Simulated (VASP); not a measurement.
OSZICAR of a VASP run on NiSb (atoms displaced from the space group 194 structure):

File OSZICAR:
```
...
RMM:   3    -0.189001140528E+00   -0.99230E-04   -0.53035E-04  2967   0.151E-01    0.752E-02
RMM:   4    -0.189213596811E+00   -0.21246E-03   -0.90092E-05  2934   0.813E-02    0.425E-02
RMM:   5    -0.189272866777E+00   -0.59270E-04   -0.10586E-04  2682   0.104E-01    0.520E-02
RMM:   6    -0.189344954193E+00   -0.72087E-04   -0.33680E-05  2477   0.669E-02    0.102E-02
RMM:   7    -0.189350213008E+00   -0.52588E-05   -0.51253E-06  2586   0.250E-02    0.310E-03
RMM:   8    -0.189352066331E+00   -0.18533E-05   -0.99570E-07  3084   0.612E-03    0.173E-03
RMM:   9    -0.189348418922E+00    0.36474E-05   -0.37117E-07  2400   0.319E-03    0.541E-04
RMM:  10    -0.189347735218E+00    0.68370E-06   -0.24131E-08  2661   0.153E-03    0.127E-04
RMM:  11    -0.189347150733E+00    0.58448E-06   -0.90255E-08  3181   0.517E-04    0.997E-05
RMM:  12    -0.189346424380E+00    0.72635E-06   -0.93953E-08  3002   0.330E-04    0.174E-05
RMM:  13    -0.189346355571E+00    0.68809E-07   -0.92619E-08  3393   0.262E-04    0.862E-06
RMM:  14    -0.189346352071E+00    0.34999E-08    0.22034E-07  3420   0.242E-04    0.296E-06
RMM:  15    -0.189346368612E+00   -0.16541E-07    0.39635E-08  3613   0.235E-04    0.115E-06
RMM:  16    -0.189346370228E+00   -0.16161E-08   -0.16139E-07  2914   0.232E-04    0.317E-07
RMM:  17    -0.189346370080E+00    0.14769E-09   -0.78506E-08  2070   0.231E-04    0.179E-07
 Linear response progress:
  Degree of freedom:   7/ 12
       N       E                     dE             d eps       ncg     rms          rms(c)
RMM:   1    -0.256393636882E-01   -0.25639E-01    0.19016E-02  3982   0.138E+00
RMM:   2    -0.229467110096E-01    0.26927E-02   -0.24309E-03  2631   0.552E-01    0.711E-02
RMM:   3    -0.230490792725E-01   -0.10237E-03   -0.49292E-04  3071   0.137E-01    0.393E-02
RMM:   4    -0.230334425588E-01    0.15637E-04   -0.65236E-05  2400   0.953E-02    0.390E-02
RMM:   5    -0.230221469831E-01    0.11296E-04   -0.41746E-05  2308   0.755E-02    0.194E-02
RMM:   6    -0.230192326168E-01    0.29144E-05   -0.10770E-05  2387   0.374E-02    0.862E-03
RMM:   7    -0.230137235848E-01    0.55090E-05   -0.19041E-06  2823   0.136E-02    0.198E-03
RMM:   8    -0.230073317788E-01    0.63918E-05   -0.60045E-07  2705   0.620E-03    0.873E-04
RMM:   9    -0.230083803515E-01   -0.10486E-05   -0.18414E-07  2625   0.271E-03    0.305E-04
RMM:  10    -0.230086397351E-01   -0.25938E-06    0.80482E-08  3097   0.983E-04    0.140E-04
RMM:  11    -0.230082999667E-01    0.33977E-06   -0.62019E-10  3078   0.431E-04    0.244E-05
RMM:  12    -0.230082902246E-01    0.97421E-08    0.15179E-08  3274   0.168E-04    0.129E-05
 Linear response progress:
  Degree of freedom:   8/ 12
       N       E                     dE             d eps       ncg     rms          rms(c)
RMM:   1    -0.253972767740E-01   -0.25397E-01    0.21126E-02  3986   0.138E+00
RMM:   2    -0.229461567338E-01    0.24511E-02   -0.23977E-03  2605   0.551E-01    0.703E-02
RMM:   3    -0.230449380091E-01   -0.98781E-04   -0.49716E-04  3072   0.132E-01    0.376E-02
RMM:   4    -0.230230446870E-01    0.21893E-04   -0.30772E-05  2565   0.615E-02    0.316E-02
RMM:   5    -0.230155991416E-01    0.74455E-05   -0.21020E-05  2390   0.534E-02    0.123E-02
RMM:   6    -0.230107309357E-01    0.48682E-05   -0.46796E-06  2568   0.217E-02    0.534E-03
RMM:   7    -0.230078051662E-01    0.29258E-05    0.12931E-07  2385   0.125E-02    0.173E-03
RMM:   8    -0.230026088561E-01    0.51963E-05   -0.23521E-07  2948   0.503E-03    0.836E-04
RMM:   9    -0.230034784909E-01   -0.86963E-06   -0.17128E-07  2825   0.193E-03    0.297E-04
RMM:  10    -0.230032611496E-01    0.21734E-06   -0.67228E-10  3173   0.584E-04    0.378E-05
RMM:  11    -0.230031785469E-01    0.82603E-07    0.25933E-08  3238   0.218E-04    0.206E-05
RMM:  12    -0.230031825180E-01   -0.39711E-08    0.10289E-08  3272   0.122E-04    0.799E-06
 Linear response progress:
  Degree of freedom:   9/ 12
       N       E                     dE             d eps       ncg     rms          rms(c)
RMM:   1    -0.327578257867E-01   -0.32758E-01    0.58590E-02  4488   0.151E+00
RMM:   2    -0.308390719674E-01    0.19188E-02   -0.30312E-03  2446   0.748E-01    0.737E-02
RMM:   3    -0.309765359079E-01   -0.13746E-03   -0.71242E-04  3024   0.194E-01    0.538E-02
RMM:   4    -0.309822119677E-01   -0.56761E-05   -0.18170E-04  2356   0.124E-01    0.710E-02
RMM:   5    -0.309288999998E-01    0.53312E-04   -0.79054E-05  2275   0.102E-01    0.782E-03
RMM:   6    -0.309218305339E-01    0.70695E-05   -0.13753E-05  2601   0.323E-02    0.615E-03
RMM:   7    -0.309158191999E-01    0.60113E-05   -0.30506E-06  2611   0.142E-02    0.267E-03
RMM:   8    -0.309037736835E-01    0.12046E-04   -0.76316E-07  2744   0.666E-03    0.892E-04
RMM:   9    -0.309065485653E-01   -0.27749E-05   -0.52253E-07  2598   0.319E-03    0.511E-04
RMM:  10    -0.309063376950E-01    0.21087E-06   -0.92242E-08  3078   0.976E-04    0.872E-05
RMM:  11    -0.309060329862E-01    0.30471E-06   -0.94608E-08  3180   0.369E-04    0.639E-05
RMM:  12    -0.309061691725E-01   -0.13619E-06   -0.86050E-08  3203   0.187E-04    0.129E-05
RMM:  13    -0.309061816087E-01   -0.12436E-07   -0.73293E-08  3427   0.133E-04    0.540E-06
RMM:  14    -0.309061883636E-01   -0.67549E-08   -0.73855E-08  3409   0.115E-04    0.204E-06
 Linear response progress:
  Degree of freedom:  10/ 12
       N       E                     dE             d eps       ncg     rms          rms(c)
RMM:   1    -0.258594035690E-01   -0.25859E-01    0.17361E-02  3961   0.138E+00
RMM:   2    -0.229670460112E-01    0.28924E-02   -0.24635E-03  2625   0.554E-01    0.713E-02
RMM:   3    -0.230717646956E-01   -0.10472E-03   -0.51761E-04  3083   0.131E-01    0.380E-02
RMM:   4    -0.230454653072E-01    0.26299E-04   -0.35394E-05  3052   0.446E-02    0.144E-02
RMM:   5    -0.230432492910E-01    0.22160E-05   -0.12003E-05  2382   0.398E-02    0.203E-02
RMM:   6    -0.230356336164E-01    0.76157E-05   -0.40894E-06  2293   0.251E-02    0.206E-03
RMM:   7    -0.230309887842E-01    0.46448E-05   -0.26136E-07  3096   0.497E-03    0.111E-03
RMM:   8    -0.230307549740E-01    0.23381E-06   -0.13056E-07  2844   0.168E-03    0.513E-04
RMM:   9    -0.230303917438E-01    0.36323E-06    0.70851E-08  2669   0.102E-03    0.341E-04
RMM:  10    -0.230301636946E-01    0.22805E-06   -0.22334E-08  2965   0.526E-04    0.371E-05
RMM:  11    -0.230302185430E-01   -0.54848E-07   -0.26823E-08  3201   0.209E-04    0.197E-05
RMM:  12    -0.230301836648E-01    0.34878E-07   -0.63523E-09  3323   0.131E-04    0.366E-06
RMM:  13    -0.230301799923E-01    0.36725E-08   -0.77567E-09  3535   0.107E-04    0.227E-06
 Linear response progress:
  Degree of freedom:  11/ 12
       N       E                     dE             d eps       ncg     rms          rms(c)
RMM:   1    -0.255302150192E-01   -0.25530E-01    0.21032E-02  3996   0.139E+00
RMM:   2    -0.229627205571E-01    0.25675E-02   -0.23230E-03  2582   0.558E-01    0.721E-02
RMM:   3    -0.230730351251E-01   -0.11031E-03   -0.52402E-04  3068   0.136E-01    0.383E-02
RMM:   4    -0.230536805894E-01    0.19355E-04   -0.34207E-05  2614   0.589E-02    0.287E-02
RMM:   5    -0.230473756805E-01    0.63049E-05   -0.17554E-05  2396   0.514E-02    0.138E-02
RMM:   6    -0.230421229055E-01    0.52528E-05   -0.32054E-06  2525   0.215E-02    0.467E-03
RMM:   7    -0.230396792453E-01    0.24437E-05   -0.92046E-07  2453   0.115E-02    0.181E-03
RMM:   8    -0.230344163853E-01    0.52629E-05   -0.47490E-07  2922   0.500E-03    0.770E-04
RMM:   9    -0.230352369451E-01   -0.82056E-06   -0.17509E-08  2888   0.177E-03    0.302E-04
RMM:  10    -0.230350242353E-01    0.21271E-06   -0.29984E-08  3160   0.547E-04    0.282E-05
RMM:  11    -0.230349723895E-01    0.51846E-07   -0.36266E-08  3242   0.190E-04    0.209E-05
RMM:  12    -0.230349679207E-01    0.44688E-08   -0.27691E-08  3253   0.114E-04    0.716E-06
 Linear response progress:
  Degree of freedom:  12/ 12
       N       E                     dE             d eps       ncg     rms          rms(c)
RMM:   1    -0.327553383871E-01   -0.32755E-01    0.58747E-02  4495   0.151E+00
RMM:   2    -0.308117988187E-01    0.19435E-02   -0.27257E-03  2443   0.751E-01    0.737E-02
RMM:   3    -0.309747823744E-01   -0.16298E-03   -0.65765E-04  3044   0.195E-01    0.522E-02
RMM:   4    -0.309845359256E-01   -0.97536E-05   -0.14471E-04  2356   0.123E-01    0.726E-02
RMM:   5    -0.309317977160E-01    0.52738E-04   -0.73734E-05  2270   0.103E-01    0.630E-03
RMM:   6    -0.309230643818E-01    0.87333E-05   -0.84133E-06  2663   0.294E-02    0.629E-03
RMM:   7    -0.309192457511E-01    0.38186E-05   -0.33283E-06  2537   0.142E-02    0.273E-03
RMM:   8    -0.309073841459E-01    0.11862E-04   -0.85552E-07  2717   0.699E-03    0.110E-03
RMM:   9    -0.309099348573E-01   -0.25507E-05   -0.28474E-07  2593   0.345E-03    0.530E-04
RMM:  10    -0.309098018014E-01    0.13306E-06   -0.19571E-07  3062   0.101E-03    0.945E-05
RMM:  11    -0.309095281838E-01    0.27362E-06   -0.10820E-07  3170   0.380E-04    0.697E-05
RMM:  12    -0.309096435492E-01   -0.11537E-06   -0.92617E-08  3177   0.190E-04    0.136E-05
RMM:  13    -0.309096442699E-01   -0.72079E-09   -0.89287E-08  3447   0.129E-04    0.536E-06
 Linear response finished
```

Q: Which electronic solver shows in the log?

A: It is RMM-DIIS, which VASP uses here for the linear-response steps. These lines don't tell the ground state's solver: the INCAR had ALGO = Normal, which is blocked Davidson.

Q: Did the run converge, and is the last E in the log the crystal's total energy?

A: The calculation finished and met its thresholds. The last E is not the total energy: it belongs to the linear response to one atomic displacement. It stopped with EDIFF = 1E-8, NELM = 100 (PBE GGA, plane waves, VASP's PBE PAW potentials (set 64)).

The structure comes from a computed database's NiSb entry; how it stands against other phases isn't given here. The cell was not relaxed at this level, atoms are displaced from their ideal sites. The k-mesh is coarse (spacing up to 0.37 per Å, 2π included), so the numbers may not be converged in it. The run is one of a series of settings (EDIFF = 1E-8, IBRION = 8, LEPSILON = .FALSE., NSW = 1 against the base run), some of them coarse on purpose. The run is not spin-polarised, so no magnetic state was tried.
